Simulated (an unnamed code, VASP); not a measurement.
# Cs2IrCl6: VASP beside the unnamed code, part 2 of 2

One calculation is typed for both programs; each brings its own data sets. How far apart do they land? The cell is generated by rule, not measured, and may not be a known phase. The two relaxations start from unlike cells of this crystal (the structure described is the unnamed code's start), so only their ends are compared.

VASP 6.6.1 and the unnamed code.

So far: Starting point; the unnamed code: relaxation of cell and atoms, LDA.

### 3. VASP: relaxation of cell and atoms, LDA

Level of this step: LDA, no spin polarisation; plane waves and PAW (Cs_sv, Ir, Cl); invented cell (VASP).

Its own start cell and the same functional (in two slightly different forms), mesh and smearing now go to VASP, with its own data sets.

Lines of VASP's logs that name or quote its potential files are left out.

The input, INCAR:

```
SYSTEM = Cs2IrCl6
PREC = Accurate
ENCUT = 500
EDIFF = 1E-07
NELM = 120
ISMEAR = -1
SIGMA = 0.02
LREAL = .FALSE.
ALGO = Normal
GGA = PW92
NBANDS = 43
LASPH = .TRUE.
LORBIT = 11
LWAVE = .FALSE.
LCHARG = .FALSE.
ISIF = 3
IBRION = 2
NSW = 80
EDIFFG = -0.005
GGA_COMPAT = .FALSE.
NELMIN = 4
KPAR = 2
```

The input, POSCAR:

```
Cs2IrCl6
1.0
    0.0000000000      4.9016908001      4.9016908001
    4.9016908001      0.0000000000      4.9016908001
    4.9016908001      4.9016908001      0.0000000000
Cs Ir Cl
2 1 6
Direct
    0.2500000000      0.2500000000      0.2500000000
    0.7500000000      0.7500000000      0.7500000000
    0.0000000000      0.0000000000      0.0000000000
    0.2356714313      0.2356714313      0.7643285687
    0.7643285687      0.7643285687      0.2356714313
    0.2356714313      0.7643285687      0.2356714313
    0.7643285687      0.2356714313      0.7643285687
    0.7643285687      0.2356714313      0.2356714313
    0.2356714313      0.7643285687      0.7643285687
```

The input, KPOINTS:

```
Automatic mesh
0
Gamma
4 4 4
0 0 0
```

Potentials, in the order of the species: Cs_sv, Ir and Cl (LDA family, release 64).

Run with:

```bash
> mpirun -np 2 vasp_std
```

Numbers of over 12 decimals in the logs are rounded to 6 here.

Log:

```text
[banner, memory and clock lines left out]
running    2 mpi-ranks, on    1 nodes
 distrk:  each k-point on    1 cores,    2 groups
 distr:  one band on    1 cores,    1 groups

 POSCAR found type information on POSCAR CsIrCl
 POSCAR found :  3 types and       9 ions
|                                                                             |
|               ----> ADVICE to this user running VASP <----                  |
|                                                                             |
|     You enforced a specific xc type in the INCAR file but a different       |
|     [... a line on the potential file left out ...]
|     I HOPE YOU KNOW WHAT YOU ARE DOING!                                     |
|                                                                             |

 LDA part: xc-table for (Slater(with rela. corr.)+PW92), standard interpolation
 POSCAR, INCAR and KPOINTS ok, starting setup
 FFT: planning ... GRIDC
 FFT: planning ... GRID_SOFT
 FFT: planning ... GRID
 WAVECAR not read
 entering main loop
       N       E                     dE             d eps       ncg     rms          rms(c)
DAV:   1     0.547799805920E+03    0.54780E+03   -0.29447E+04   688   0.135E+03
DAV:   2     0.153124844164E+02   -0.53249E+03   -0.51438E+03   859   0.284E+02
DAV:   3    -0.387552110096E+02   -0.54068E+02   -0.53476E+02   837   0.975E+01
DAV:   4    -0.401457749504E+02   -0.13906E+01   -0.13859E+01   872   0.190E+01
DAV:   5    -0.401832580950E+02   -0.37483E-01   -0.37461E-01   885   0.319E+00    0.234E+01
DAV:   6    -0.379086662574E+02    0.22746E+01   -0.13578E+01   893   0.237E+01    0.143E+01
DAV:   7    -0.374025587983E+02    0.50611E+00   -0.29244E+00   930   0.146E+01    0.677E+00
DAV:   8    -0.373355735046E+02    0.66985E-01   -0.21673E-01   976   0.272E+00    0.176E+00
DAV:   9    -0.373312526259E+02    0.43209E-02   -0.24267E-02  1024   0.915E-01    0.380E-01
DAV:  10    -0.373311583500E+02    0.94276E-04   -0.26356E-03   968   0.311E-01    0.107E-01
DAV:  11    -0.373311833334E+02   -0.24983E-04   -0.30821E-04   984   0.115E-01    0.348E-02
DAV:  12    -0.373312001271E+02   -0.16794E-04   -0.77450E-05   800   0.432E-02    0.264E-02
DAV:  13    -0.373312002965E+02   -0.16942E-06   -0.83038E-06   880   0.220E-02    0.107E-02
DAV:  14    -0.373312003898E+02   -0.93263E-07   -0.27636E-06   928   0.132E-02    0.275E-03
DAV:  15    -0.373312003473E+02    0.42449E-07   -0.43403E-07   800   0.439E-03
   1 F= -.37331200E+02 E0= -.37321577E+02  d E =-.373312E+02
[...]
2 F= -.37331235E+02 E0= -.37321628E+02  d E =-.343954E-04
[...]
3 F= -.37331240E+02 E0= -.37321629E+02  d E =-.396543E-04
[...]
4 F= -.37331270E+02 E0= -.37321667E+02  d E =-.304020E-04
 trial-energy change:   -0.000030  1 .order   -0.000031   -0.000036   -0.000027
 step:   3.7671(harm=  3.7671)  dis= 0.00201  next Energy=   -37.331311 (dE=-0.711E-04)
 bond charge predicted
       N       E                     dE             d eps       ncg     rms          rms(c)
DAV:   1    -0.373318989170E+02   -0.62850E-03   -0.40741E-02   761   0.885E-01    0.175E-01
DAV:   2    -0.373314244343E+02    0.47448E-03   -0.28730E-03   917   0.290E-01    0.644E-02
DAV:   3    -0.373313269960E+02    0.97438E-04   -0.24306E-04   855   0.785E-02    0.323E-02
DAV:   4    -0.373313110506E+02    0.15945E-04   -0.65047E-05   919   0.498E-02    0.260E-02
DAV:   5    -0.373313088072E+02    0.22435E-05   -0.74192E-06   850   0.189E-02    0.944E-03
DAV:   6    -0.373313086720E+02    0.13521E-06   -0.13255E-06   807   0.445E-03    0.260E-03
DAV:   7    -0.373313086627E+02    0.92741E-08   -0.95471E-08   511   0.220E-03
   5 F= -.37331309E+02 E0= -.37321729E+02  d E =-.686611E-04
 curvature:  -2.44 expect dE=-0.860E-06 dE for cont linesearch -0.446E-08
 trial: gam= 0.04770 g(F)=  0.745E-07 g(S)=  0.278E-06 ort = 0.299E-06 (trialstep = 0.151E+01)
 search vector abs. value=  0.493E-06
 reached required accuracy - stopping structural energy minimisation
```

OUTCAR, selected parts (step 3):

```text
ion  position               nearest neighbor table
   1  0.250  0.250  0.250-
   2  0.750  0.750  0.750-
   3  0.000  0.000  0.000-   4 2.31   5 2.31   6 2.31   7 2.31   8 2.31   9 2.31
   4  0.236  0.236  0.764-   3 2.31
   5  0.764  0.764  0.236-   3 2.31
   6  0.236  0.764  0.236-   3 2.31
   7  0.764  0.236  0.764-   3 2.31
   8  0.764  0.236  0.236-   3 2.31
   9  0.236  0.764  0.764-   3 2.31

  LATTYP: Found a face centered cubic cell.
 ALAT       =     9.8033816002

 Subroutine GETGRP returns: Found 48 space group operations
 (whereof 48 operations were pure point group operations)

The static configuration has the point symmetry O_h .

 Found      8 irreducible k-points:

   k-points           NKPTS =      8   k-points in BZ     NKDIM =      8   number of bands    NBANDS=     43

   dimension x,y,z NGX =    54 NGY =   54 NGZ =   54
   dimension x,y,z NGXF=   108 NGYF=  108 NGZF=  108

   ENCUT  =  500.0 eV  36.75 Ry    6.06 a.u.  12.64 12.64 12.64*2*pi/ulx,y,z

   NELECT =      69.0000    total number of electrons

 k-points in reciprocal lattice and weights: Automatic mesh
   0.00000000  0.00000000  0.00000000       0.016
   0.25000000  0.00000000  0.00000000       0.125
   0.50000000  0.00000000  0.00000000       0.062
   0.25000000  0.25000000  0.00000000       0.094
   0.50000000  0.25000000  0.00000000       0.375
  -0.25000000  0.25000000  0.00000000       0.188
   0.50000000  0.50000000  0.00000000       0.047
  -0.25000000  0.50000000  0.25000000       0.094

 average (electrostatic) potential at core
       1 -46.2614       2 -46.2614       3 -57.1152       4 -97.0919       5 -97.0919
       6 -97.0919       7 -97.0919       8 -97.0919       9 -97.0919

 E-fermi :   1.4723

 k-point     1 :       0.0000    0.0000    0.0000
  band No.  band energies     occupation
    ...
     31       0.5759      2.00000
     32       0.5759      2.00000
     33       1.2457      1.99998
     34       1.2457      1.99998
     35       1.2457      1.99998
     36       4.5245      0.00000
     37       4.5245      0.00000
     38       6.6623      0.00000
     39       6.6623      0.00000
     40       6.7480      0.00000
    ...

 k-point     2 :       0.2500    0.0000    0.0000
  band No.  band energies     occupation
    ...
     31       0.3767      2.00000
     32       0.4539      2.00000
     33       1.2048      2.00000
     34       1.3251      1.99872
     35       1.3252      1.99872
     36       4.3362      0.00000
     37       4.3362      0.00000
     38       7.2031      0.00000
     39       7.2031      0.00000
     40       7.4429      0.00000
    ...

 k-point     3 :       0.5000    0.0000    0.0000
  band No.  band energies     occupation
    ...
     31       0.1924      2.00000
     32       0.2826      2.00000
     33       1.1519      2.00000
     34       1.3762      1.98377
     35       1.3762      1.98376
     36       4.1848      0.00000
     37       4.1848      0.00000
     38       8.2098      0.00000
     39       8.2098      0.00000
     40       8.2230      0.00000
    ...

  Total       -0.0041608     -0.0041608     -0.0041608      0.0000000      0.0000000     -0.0000000
  in kB       -0.0283793     -0.0283793     -0.0283793      0.0000000      0.0000000     -0.0000000
  external PRESSURE =      -0.0283793 kB  Pullay stress =       0.0000000 kB

  energy-cutoff  :      500.00
  volume of cell :      234.90
      direct lattice vectors                 reciprocal lattice vectors
     0.000000000  4.897257175  4.897257175    -0.102097967  0.102097967  0.102097967
     4.897257175 -0.000000000  4.897257175     0.102097967 -0.102097967  0.102097967
     4.897257175  4.897257175  0.000000000     0.102097967  0.102097967 -0.102097967

 POSITION                                       TOTAL-FORCE (eV/Angst)
 -----------------------------------------------------------------------------------
      2.44863      2.44863      2.44863         0.000000      0.000000      0.000000
      7.34589      7.34589      7.34589        -0.000000      0.000000      0.000000
      0.00000      0.00000      0.00000         0.000000      0.000000      0.000000
      4.89726      4.89726      2.31028         0.000000      0.000000     -0.000507
      4.89726      4.89726      7.48423         0.000000      0.000000      0.000507
      4.89726      2.31028      4.89726         0.000000     -0.000507      0.000000
      4.89726      7.48423      4.89726         0.000000      0.000507      0.000000
      2.31028      4.89726      4.89726        -0.000507      0.000000      0.000000
      7.48423      4.89726      4.89726         0.000507      0.000000      0.000000
 -----------------------------------------------------------------------------------
    total drift:                               -0.000000      0.000000     -0.000000

  FREE ENERGIE OF THE ION-ELECTRON SYSTEM (eV)
  ---------------------------------------------------
  free  energy   TOTEN  =       -37.3313086627 eV

  energy  without entropy=      -37.3121492905  energy(sigma->0) =      -37.32172898

 reached required accuracy - stopping structural energy minimisation

 total charge
# of ion       s       p       d       tot
------------------------------------------
    1        1.831   4.688   0.043   6.562
    2        1.831   4.688   0.043   6.562
    3        0.604   0.733   6.933   8.270
    4        1.599   3.482   0.000   5.081
    5        1.599   3.482   0.000   5.081
    6        1.599   3.482   0.000   5.081
    7        1.599   3.482   0.000   5.081
    8        1.599   3.482   0.000   5.081
    9        1.599   3.482   0.000   5.081
--------------------------------------------------
tot         13.861  31.001   7.019  51.881

[... 3 further parts left out ...]
```

CONTCAR:

```
Cs2IrCl6
   1.00000000000000
     0.0000000000000000    4.8972571746705924    4.8972571746705924
     4.8972571746705924   -0.0000000000000000    4.8972571746705924
     4.8972571746705924    4.8972571746705924    0.0000000000000000
  Cs              Ir              Cl
     2     1     6
Direct
     0.2500000000000000    0.2500000000000000    0.2500000000000000
     0.7500000000000000    0.7500000000000000    0.7500000000000000
     0.0000000000000000    0.0000000000000000    0.0000000000000000
     0.2358749531070359    0.2358749531070359    0.7641250468929641
     0.7641250468929641    0.7641250468929641    0.2358749531070359
     0.2358749531070359    0.7641250468929641    0.2358749531070359
     0.7641250468929641    0.2358749531070359    0.7641250468929641
     0.7641250468929641    0.2358749531070359    0.2358749531070359
     0.2358749531070359    0.7641250468929641    0.7641250468929641
```

This run has no spin polarisation, so a moment on Ir, if there is one, isn't seen. Its electron count is odd, so without a moment it is a metal by construction.

### 4. Differences

Known differences besides the potentials themselves: the data sets hold 77 valence electrons in the unnamed code (on its default PAW (the set named soft_2) files) and 69 in VASP; the cutoff is 420 eV in the unnamed code and 500 eV in VASP; VASP's log shows a relativistic correction to its local exchange, the unnamed code's none; the unnamed code adds a Pulay correction to the stress that steers its cell, VASP none. Total energies have different zeros and are not compared.

Compared:

```
                                         quantity  unnamed   VASP  difference
                                      volume (Å³)  234.75  234.90     -0.07 %
edge a after relaxation, in the typed setting (Å)   6.924   6.926     -0.02 %
```

### 5. Results

```yaml
difference_in_volume_relaxation_of_cell_and_atoms_lda: -0.067 %
```

What this shows: The difference in volume is -0.067 % (relaxation of cell and atoms, LDA), within the 1.2 % picked in this series as the mark of a large difference, as far as the stopping tolerances let one tell. The data sets hold unlike numbers of valence electrons (77 in the unnamed code and 69 in VASP), so part of the differences may come from the potentials. How closely two codes agree says nothing of how well the functional describes the real material.

[Lines on the potential files, build, host, timing and source positions are cut from VASP's logs without a mark.]

[Logs are printed without paths, hosts, clocks, repeated set-up lines and the standing remarks that a program may print on its own settings, such as how far it seeks lower states.]

[Hosts, paths, dates, database ids (printed as entryN), source tags and the programs' standing remarks are cut or masked in the printed files.]

[VASP runs that did not converge can be left out without a line of their own.]
